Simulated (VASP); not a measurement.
Output of a VASP run:

### OSZICAR
```
       N       E                     dE             d eps       ncg     rms          rms(c)
DAV:   1     0.215526536241E+02    0.21553E+02   -0.37763E+03   592   0.800E+02
DAV:   2    -0.782706010661E+01   -0.29380E+02   -0.27149E+02   704   0.103E+02
DAV:   3    -0.854517158247E+01   -0.71811E+00   -0.71811E+00   704   0.216E+01
DAV:   4    -0.854679690066E+01   -0.16253E-02   -0.16253E-02   872   0.114E+00
DAV:   5    -0.854679782377E+01   -0.92312E-06   -0.92360E-06   696   0.214E-02    0.370E+00
DAV:   6    -0.830122671323E+01    0.24557E+00   -0.44459E-01   592   0.334E+00    0.242E+00
DAV:   7    -0.825042148934E+01    0.50805E-01   -0.20876E-01   680   0.234E+00    0.107E+00
DAV:   8    -0.824794062138E+01    0.24809E-02   -0.54561E-03   640   0.509E-01    0.216E-01
DAV:   9    -0.824791466092E+01    0.25960E-04   -0.85776E-05   808   0.712E-02    0.116E-01
DAV:  10    -0.824791186220E+01    0.27987E-05   -0.39214E-05   704   0.334E-02    0.288E-02
DAV:  11    -0.824791133222E+01    0.52998E-06   -0.17157E-06   528   0.827E-03
   1 F= -.42189132E+01 E0= -.42189132E+01  d E =-.421891E+01
       N       E                     dE             d eps       ncg     rms          rms(c)
DAV:   1    -0.823632824811E+01    0.11584E-01   -0.41337E-03   728   0.400E-01    0.835E-02
DAV:   2    -0.823616287199E+01    0.16538E-03   -0.34290E-04   600   0.104E-01    0.300E-02
DAV:   3    -0.823613160484E+01    0.31267E-04   -0.13621E-04   592   0.633E-02    0.173E-02
DAV:   4    -0.823613082757E+01    0.77727E-06   -0.10057E-06   576   0.854E-03
   2 F= -.42189003E+01 E0= -.42189003E+01  d E =0.129746E-04
       N       E                     dE             d eps       ncg     rms          rms(c)
DAV:   1    -0.824283313822E+01   -0.67015E-02   -0.13369E-03   736   0.228E-01    0.477E-02
DAV:   2    -0.824278043562E+01    0.52703E-04   -0.10909E-04   576   0.586E-02    0.173E-02
DAV:   3    -0.824277042109E+01    0.10015E-04   -0.43385E-05   568   0.358E-02    0.957E-03
DAV:   4    -0.824277016057E+01    0.26052E-06   -0.31877E-07   368   0.485E-03
   3 F= -.42189385E+01 E0= -.42189385E+01  d E =-.252372E-04
```

OUTCAR:
```
------------------------ aborting loop because EDIFF is reached ----------------------------------------
  FORCE on cell =-STRESS in cart. coord.  units (eV):
  Direction    XX          YY          ZZ          XY          YZ          ZX
  --------------------------------------------------------------------------------------
  Total        4.0242045      4.0242045      4.0242045      0.0000000      0.0000000     -0.0000000
  in kB      200.0185321    200.0185321    200.0185321      0.0000000      0.0000000     -0.0000000
  external PRESSURE =       0.0185321 kB  Pullay stress =     200.0000000 kB
  volume of cell :       32.23
      direct lattice vectors                 reciprocal lattice vectors
    -0.000000000  2.525981310  2.525981310    -0.197942874  0.197942874  0.197942874
     2.525981310  0.000000000  2.525981310     0.197942874 -0.197942874  0.197942874
     2.525981310  2.525981310  0.000000000     0.197942874  0.197942874 -0.197942874
 POSITION                                       TOTAL-FORCE (eV/Angst)
 -----------------------------------------------------------------------------------
      0.00000      0.00000      0.00000        -0.000000     -0.000000     -0.000000
      2.52598      2.52598      2.52598         0.000000      0.000000      0.000000
 -----------------------------------------------------------------------------------
    total drift:                                0.000000      0.000000      0.000000
  FREE ENERGIE OF THE ION-ELECTRON SYSTEM (eV)
  ---------------------------------------------------
  free  energy   TOTEN  =        -8.2427701606 eV

  energy  without entropy=       -8.2427701606  energy(sigma->0) =       -8.24277016
  enthalpy is  TOTEN    =        -4.2189384619 eV   P V=        4.0238316987

 reached required accuracy - stopping structural energy minimisation
```
(Selected blocks of OUTCAR.)

### POSCAR
```
MgSe
1
    0.0000000000     2.5270619279     2.5270619279
    2.5270619279    -0.0000000000     2.5270619279
    2.5270619279     2.5270619279     0.0000000000
Mg Se
1 1
Direct
  0.0000000000   0.0000000000   0.0000000000
  0.5000000000   0.5000000000   0.5000000000
```

Write an INCAR and KPOINTS that could have produced this output.

One answer among several that fit: the input of the run itself, LDA (Ceperley-Alder, Perdew-Zunger), plane waves, VASP's LDA PAW potentials (set 64).

INCAR:
```
# general
SYSTEM  = MgSe
PREC    = Accurate
ENCUT   = 500
LREAL   = F
LASPH   = T

# electronic loop
EDIFF   = 1E-6
NELM    = 100
ALGO    = Normal
LMAXMIX = 4

# smearing
ISMEAR  = 0
SIGMA   = 0.05

# ions
IBRION  = 2
NSW     = 40
ISIF    = 3
EDIFFG  = -0.02
PSTRESS = 200

# output
LWAVE   = F
LCHARG  = F
```

File KPOINTS:
```
Regular mesh
0
Gamma
 9 9 9
```

POTCAR, in this order: Mg Se (LDA.64 set). Program: vasp_std.

The compound is MgSe in the rock salt structure. This run relaxes it under an external pressure of 20 GPa. Symmetry was kept, so distortions that lower it aren't found.
